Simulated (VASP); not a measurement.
# Sb (space group P6_3/mmc): computed properties

Method: PBEsol GGA, VASP's PBE PAW potentials (set 64) (plane waves; VASP 6.6.1).

space group: P6_3/mmc (194)
cell: a = b = 3.310 Å, c = 5.484 Å, α = β = 90.00°, γ = 120.00°
volume per atom: 26.02 Å^3/atom
band gap (over mesh and band path): none (metal, semimetal or under 0.01 eV)
density: 7.77 g/cm³

```xyz
2
Lattice="3.3102 0.0000 0.0000 -1.6551 2.8667 0.0000 0.0000 0.0000 5.4843" Properties=species:S:1:pos:R:3 pbc="T T T"
Sb     0.0000     1.9111     1.3711
Sb     1.6551     0.9556     4.1132
```

Unless said otherwise, spin-orbit coupling is left out, though it shifts the bands of the heavy elements here.

The structure comes from a measured Sb entry (P6_3/mmc) of the Crystallography Open Database, whose conditions weren't checked. This is a hexagonal close-packed form, not antimony's ordinary phase, which is rhombohedral (R-3m). It was relaxed first. Symmetry was kept, so distortions that lower it aren't found.
